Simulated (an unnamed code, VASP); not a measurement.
# Hf15Cu (Hf(0001)-(2x2)-Cu surface alloy): VASP beside the unnamed code

Aim: how closely do two programs agree when they are given the same cell, functional and k mesh? The cell is taken from a series of runs on this material, whose earlier steps may have relaxed, scaled, displaced or heated it; both programs get it as it stands.

Calculated with the unnamed code; plane waves, with VASP 6.6.1 beside it; r2SCAN.

## Step 1: The structure

The cell holds 16 atoms: 15 Hf and 1 Cu. Cell: a = 6.400 Å, b = 6.400 Å, c = 24.894 Å, α = 90.0°, β = 90.0°, γ = 60.0°. Vacuum lies along c.

Coordinates:

```xyz
16
Lattice="6.4000 0.0000 0.0000 3.2000 5.5426 0.0000 0.0000 0.0000 24.8936" Properties=species:S:1:pos:R:3
Hf    3.2000    1.8475    8.5000
Hf    4.8000    4.6188    8.5000
Hf    6.4000    1.8475    8.5000
Hf    8.0000    4.6188    8.5000
Hf    0.0000    0.0000   11.0312
Hf    1.6000    2.7713   11.0312
Hf    3.2000    0.0000   11.0312
Hf    4.8000    2.7713   11.0312
Hf    3.2109    1.8538   13.6582
Hf    4.8000    4.6062   13.6582
Hf    6.3891    1.8538   13.6582
Hf    8.0000    4.6188   13.5885
Hf    9.5675    5.5238   16.0016
Hf    8.0000    2.8088   16.0016
Hf    6.4325    5.5238   16.0016
Cu    4.8000    2.7713   15.8352
```

## Step 2: VASP: single point, r2SCAN

A single point takes one fixed geometry, so differences don't come from the geometry; what else differs is listed under the comparison.

Lines of VASP's logs that name or quote its potential files are left out.

Contents of INCAR:

```
SYSTEM = Hf15Cu
PREC = Accurate
ENCUT = 580
EDIFF = 1E-06
NELM = 120
ISMEAR = -1
SIGMA = 0.05
LREAL = .FALSE.
ALGO = Normal
METAGGA = R2SCAN
LASPH = .TRUE.
NBANDS = 99
LORBIT = 11
LWAVE = .FALSE.
LCHARG = .FALSE.
ISIF = 2
LDIPOL = .TRUE.
IDIPOL = 3
DIPOL = 0.5 0.5 0.494
LVHAR = .TRUE.
GGA_COMPAT = .FALSE.
NELMDL = -8
LMIXTAU = .TRUE.
```

Contents of POSCAR:

```
Hf15Cu
1.0
    6.4000000000      0.0000000000      0.0000000000
    3.2000000000      5.5425625842      0.0000000000
    0.0000000000      0.0000000000     24.8936000000
Hf Cu
15 1
Direct
    0.3333333333      0.3333333333      0.3414532249
    0.3333333333      0.8333333333      0.3414532249
    0.8333333333      0.3333333333      0.3414532249
    0.8333333333      0.8333333333      0.3414532249
    0.0000000000      0.0000000000      0.4431339782
    0.0000000000      0.5000000000      0.4431339782
    0.5000000000      0.0000000000      0.4431339782
    0.5000000000      0.5000000000      0.4431339782
    0.3344735716      0.3344735716      0.5486613154
    0.3344735716      0.8310528568      0.5486613154
    0.8310528568      0.3344735716      0.5486613154
    0.8333333333      0.8333333333      0.5458633563
    0.9966141901      0.9966141901      0.6428003142
    0.9966141901      0.5067716198      0.6428003142
    0.5067716198      0.9966141901      0.6428003142
    0.5000000000      0.5000000000      0.6361162386
```

Contents of KPOINTS:

```
Automatic mesh
0
Gamma
12 12 1
0 0 0
```

The projector-augmented-wave data sets are Hf_pv and Cu (PBE family, release 64).

Command:

```sh
$ export OMP_NUM_THREADS=3
$ mpirun -np 1 vasp_std
```

Numbers of over 12 decimals in the logs are rounded to 6 here.

The program printed:

```text
[banner, memory and clock lines left out]
running    1 mpi-ranks, on    1 nodes
 distrk:  each k-point on    1 cores,    1 groups
 distr:  one band on    1 cores,    1 groups
 Offloading initialized ...    1 GPUs detected
 POSCAR found type information on POSCAR HfCu
 POSCAR found :  2 types and      16 ions
|                                                                             |
|               ----> ADVICE to this user running VASP <----                  |
|                                                                             |
|     You enforced a specific xc type in the INCAR file but a different       |
|     [... a line on the potential file left out ...]
|     I HOPE YOU KNOW WHAT YOU ARE DOING!                                     |
|                                                                             |

 LDA part: xc-table for (None), standard interpolation
 POSCAR, INCAR and KPOINTS ok, starting setup
 FFT: planning ... GRIDC
 FFT: planning ... GRID_SOFT
 FFT: planning ... GRID
 WAVECAR not read
 entering main loop
       N       E                     dE             d eps       ncg     rms          rms(c)
DAV:   1     0.342273408284E+03    0.34227E+03   -0.89717E+04  5338   0.152E+03
DAV:   2    -0.630122390912E+03   -0.97240E+03   -0.92041E+03  4172   0.371E+02
DAV:   3    -0.723198474003E+03   -0.93076E+02   -0.85722E+02  4828   0.886E+01
DAV:   4    -0.732859356903E+03   -0.96609E+01   -0.91549E+01  6284   0.259E+01
DAV:   5    -0.733441782125E+03   -0.58243E+00   -0.56364E+00  5396   0.395E+00
DAV:   6    -0.733499960897E+03   -0.58179E-01   -0.57083E-01  6396   0.130E+00
DAV:   7    -0.733505313817E+03   -0.53529E-02   -0.52926E-02  5204   0.263E-01
DAV:   8    -0.733505930343E+03   -0.61653E-03   -0.61161E-03  4828   0.854E-02    0.195E+02
DAV:   9    -0.704819673177E+03    0.28686E+02   -0.20559E+02  5412   0.148E+02    0.108E+02
DAV:  10    -0.737681183126E+03   -0.32862E+02   -0.49291E+02  5425   0.488E+01    0.129E+02
DAV:  11    -0.765547259093E+03   -0.27866E+02   -0.48304E+02  5515   0.402E+01    0.125E+02
DAV:  12    -0.669751959655E+03    0.95795E+02   -0.74398E+02  5972   0.464E+01    0.448E+01
DAV:  13    -0.680121108348E+03   -0.10369E+02   -0.16078E+02  5084   0.251E+01    0.326E+01
DAV:  14    -0.681751015121E+03   -0.16299E+01   -0.32595E+01  5116   0.164E+01    0.318E+01
[...]
DAV:  43    -0.678974532911E+03   -0.90064E-05   -0.12974E-05  4340   0.386E-02    0.309E-02
DAV:  44    -0.678974542406E+03   -0.94954E-05   -0.78387E-06  3780   0.208E-02    0.235E-02
DAV:  45    -0.678974547316E+03   -0.49099E-05   -0.33291E-06  3532   0.772E-03    0.177E-02
DAV:  46    -0.678974551620E+03   -0.43044E-05   -0.76228E-07  2660   0.668E-03    0.123E-02
DAV:  47    -0.678974555684E+03   -0.40637E-05   -0.30313E-06  3388   0.143E-02    0.626E-03
DAV:  48    -0.678974557881E+03   -0.21965E-05   -0.12495E-06  2724   0.361E-03    0.763E-03
DAV:  49    -0.678974559073E+03   -0.11928E-05   -0.34179E-07  2436   0.454E-03    0.460E-03
DAV:  50    -0.678974559885E+03   -0.81149E-06   -0.21284E-07  2308   0.211E-03
   1 F= -.67897456E+03 E0= -.67888352E+03  d E =-.182074E+00
```

OUTCAR, selected parts (step 2):

```text
ion  position               nearest neighbor table
   1  0.333  0.333  0.341-   7 3.13   6 3.13   8 3.13   2 3.20   2 3.20   4 3.20   4 3.20   3 3.20
                             3 3.20
   2  0.333  0.833  0.341-   8 3.13   5 3.13   7 3.13   1 3.20   1 3.20   3 3.20   3 3.20   4 3.20
                             4 3.20
   3  0.833  0.333  0.341-   5 3.13   8 3.13   6 3.13   4 3.20   2 3.20   4 3.20   2 3.20   1 3.20
                             1 3.20
   4  0.833  0.833  0.341-   6 3.13   7 3.13   5 3.13   3 3.20   1 3.20   3 3.20   1 3.20   2 3.20
                             2 3.20
   5  0.000  0.000  0.443-   3 3.13   2 3.13   4 3.13  12 3.15   6 3.20   6 3.20   8 3.20   8 3.20
                             7 3.20   7 3.20  11 3.22  10 3.22
   6  0.000  0.500  0.443-   4 3.13   1 3.13   3 3.13  12 3.15   5 3.20   5 3.20   7 3.20   7 3.20
                             8 3.20   8 3.20  11 3.22   9 3.22
   7  0.500  0.000  0.443-   1 3.13   4 3.13   2 3.13  12 3.15   8 3.20   6 3.20   8 3.20   6 3.20
                             5 3.20   5 3.20   9 3.22  10 3.22
   8  0.500  0.500  0.443-   2 3.13   3 3.13   1 3.13   7 3.20   5 3.20   7 3.20   5 3.20   6 3.20
                             6 3.20  10 3.20   9 3.20  11 3.20
   9  0.334  0.334  0.549-  16 2.85  15 3.00  14 3.00  10 3.18  11 3.18  12 3.20  12 3.20   8 3.20
                             7 3.22   6 3.22  10 3.22  11 3.22
  10  0.334  0.831  0.549-  16 2.85  15 3.00  13 3.00  11 3.18   9 3.18  12 3.20  12 3.20   8 3.20
                             5 3.22   7 3.22  11 3.22   9 3.22
  11  0.831  0.334  0.549-  16 2.85  13 3.00  14 3.00  10 3.18   9 3.18  12 3.20  12 3.20   8 3.20
                             5 3.22   6 3.22  10 3.22   9 3.22
  12  0.833  0.833  0.546-  14 3.02  15 3.02  13 3.02   6 3.15   7 3.15   5 3.15  11 3.20  10 3.20
                             9 3.20   9 3.20  11 3.20  10 3.20
  13  0.997  0.997  0.643-  11 3.00  10 3.00  12 3.02  14 3.13  15 3.13  16 3.20  16 3.20  14 3.27
                            15 3.27
  14  0.997  0.507  0.643-  11 3.00   9 3.00  12 3.02  13 3.13  15 3.13  16 3.20  16 3.20  15 3.27
                            13 3.27
  15  0.507  0.997  0.643-   9 3.00  10 3.00  12 3.02  14 3.13  13 3.13  16 3.20  16 3.20  14 3.27
                            13 3.27
  16  0.500  0.500  0.636-  10 2.85   9 2.85  11 2.85  13 3.20  15 3.20  15 3.20  13 3.20  14 3.20
                            14 3.20

  LATTYP: Found a hexagonal cell.
 ALAT       =     6.4000000000
 C/A-ratio  =     3.8896250000

 Subroutine GETGRP returns: Found  6 space group operations
 (whereof  2 operations were pure point group operations)

The static configuration has the point symmetry C_1h.
 The point group associated with its full space group is C_3v.

 Found     19 irreducible k-points:

   k-points           NKPTS =     19   k-points in BZ     NKDIM =     19   number of bands    NBANDS=     99

   dimension x,y,z NGX =    50 NGY =   50 NGZ =  196
   dimension x,y,z NGXF=   100 NGYF=  100 NGZF=  392

   ENCUT  =  580.0 eV  42.63 Ry    6.53 a.u.  12.57 12.57 48.88*2*pi/ulx,y,z

   NELECT =     161.0000    total number of electrons

 k-points in reciprocal lattice and weights: Automatic mesh
   0.00000000  0.00000000  0.00000000       0.007
   0.08333333  0.00000000  0.00000000       0.042
   0.16666667  0.00000000  0.00000000       0.042
   0.25000000  0.00000000  0.00000000       0.042
   0.33333333  0.00000000  0.00000000       0.042
   0.41666667  0.00000000  0.00000000       0.042
   0.50000000  0.00000000  0.00000000       0.021
   0.16666667  0.08333333  0.00000000       0.042
   0.25000000  0.08333333  0.00000000       0.083
[...]
-0.41666667  0.25000000  0.00000000       0.083
  -0.33333333  0.33333333  0.00000000       0.014

 dipolmoment           0.000000      0.000000     -0.115700 electrons x Angstroem

 average (electrostatic) potential at core
       1 -48.8850       2 -48.8850       3 -48.8850       4 -48.9123       5 -48.4201
       6 -48.4201       7 -48.4201       8 -48.4510       9 -48.3911      10 -48.3911
      11 -48.3911      12 -48.1545      13 -48.9090      14 -48.9090      15 -48.9090
      16 -77.0692

 E-fermi :  -0.5428

 k-point     1 :       0.0000    0.0000    0.0000
  band No.  band energies     occupation
    ...
     72      -1.5210      2.00000
     73      -1.5210      2.00000
     74      -1.2532      2.00000
     75      -1.2532      2.00000
     76      -0.6033      1.54020
     77      -0.4856      0.48309
     78      -0.3296      0.02771
     79      -0.2372      0.00442
     80      -0.2372      0.00442
     81      -0.1687      0.00113
    ...

 k-point     2 :       0.0833    0.0000    0.0000
  band No.  band energies     occupation
    ...
     73      -1.4667      2.00000
     74      -1.2562      2.00000
     75      -1.2218      2.00000
     76      -0.6106      1.59028
     77      -0.4970      0.57112
     78      -0.3537      0.04452
     79      -0.2547      0.00627
     80      -0.2486      0.00554
     81      -0.1929      0.00182
     82       0.0584      0.00001
    ...

 k-point     3 :       0.1667    0.0000    0.0000
  band No.  band energies     occupation
    ...
     73      -1.4128      2.00000
     74      -1.2559      2.00000
     75      -1.1433      1.99999
     76      -0.6550      1.80818
     77      -0.5551      1.12263
     78      -0.4124      0.13723
     79      -0.3130      0.01999
     80      -0.2930      0.01343
     81      -0.2623      0.00729
     82      -0.1007      0.00029
    ...

  Total      -14.6883424    -14.6883424     -9.6706371      0.0000000      0.0000000      0.0000000
  in kB      -26.6504829    -26.6504829    -17.5463739      0.0000000      0.0000000      0.0000000
  external PRESSURE =     -23.6157799 kB  Pullay stress =       0.0000000 kB

  energy-cutoff  :      580.00
  volume of cell :      883.04
      direct lattice vectors                 reciprocal lattice vectors
     6.400000000  0.000000000  0.000000000     0.156250000 -0.090210980  0.000000000
     3.200000000  5.542562584  0.000000000     0.000000000  0.180421959  0.000000000
     0.000000000  0.000000000 24.893600000     0.000000000  0.000000000  0.040170968

 POSITION                                       TOTAL-FORCE (eV/Angst)
 -----------------------------------------------------------------------------------
      3.20000      1.84752      8.50000        -0.019931     -0.011507      0.772057
      4.80000      4.61880      8.50000        -0.000000      0.023015      0.772057
      6.40000      1.84752      8.50000         0.019931     -0.011507      0.772057
      8.00000      4.61880      8.50000        -0.000000     -0.000000      0.800939
      0.00000      0.00000     11.03120         0.064784      0.037403     -0.958146
      1.60000      2.77128     11.03120        -0.000000     -0.074807     -0.958146
      3.20000      0.00000     11.03120        -0.064784      0.037403     -0.958146
      4.80000      2.77128     11.03120        -0.000000     -0.000000     -0.047875
      3.21095      1.85384     13.65816         0.066412      0.038343      0.105609
      4.80000      4.60616     13.65816        -0.000000     -0.076685      0.105609
      6.38905      1.85384     13.65816        -0.066412      0.038343      0.105609
      8.00000      4.61880     13.58850        -0.000000     -0.000000      0.036793
      9.56750      5.52380     16.00161         0.018516      0.010690     -0.118138
      8.00000      2.80881     16.00161        -0.000000     -0.021381     -0.118138
      6.43250      5.52380     16.00161        -0.018516      0.010690     -0.118138
      4.80000      2.77128     15.83522        -0.000000     -0.000000     -0.194005
 -----------------------------------------------------------------------------------
    total drift:                                0.000001      0.000000      0.000421

  FREE ENERGIE OF THE ION-ELECTRON SYSTEM (eV)
  ---------------------------------------------------
  free  energy   TOTEN  =      -678.9745598850 eV

  energy  without entropy=     -678.7924860005  energy(sigma->0) =     -678.88352294

 vacuum level on the upper side and lower side of the slab         3.417         4.007

 total charge
# of ion       s       p       d       tot
------------------------------------------
    1        0.417   6.292   1.454   8.163
    2        0.417   6.292   1.454   8.163
    3        0.417   6.292   1.454   8.163
    4        0.418   6.293   1.451   8.162
    5        0.397   6.424   1.485   8.306
    6        0.397   6.424   1.485   8.306
    7        0.397   6.424   1.485   8.306
    8        0.396   6.413   1.478   8.287
    9        0.397   6.416   1.510   8.324
   10        0.397   6.416   1.510   8.324
   11        0.397   6.416   1.510   8.324
   12        0.408   6.462   1.534   8.404
   13        0.421   6.248   1.497   8.165
   14        0.421   6.248   1.497   8.165
   15        0.421   6.248   1.497   8.165
   16        0.479   0.275   9.157   9.910
--------------------------------------------------
tot          6.598  95.584  31.456 133.637

[... 3 further parts left out ...]
```

[end of part 1 of 2]

[Lines on the potential files, build, host, timing and source positions are cut from VASP's logs without a mark.]

[Logs are printed without paths, hosts, clocks, repeated set-up lines and the standing remarks that a program may print on its own settings, such as how far it seeks lower states.]

[Hosts, paths, dates, database ids (printed as entryN), source tags and the programs' standing remarks are cut or masked in the printed files.]

[VASP runs that did not converge can be left out without a line of their own.]
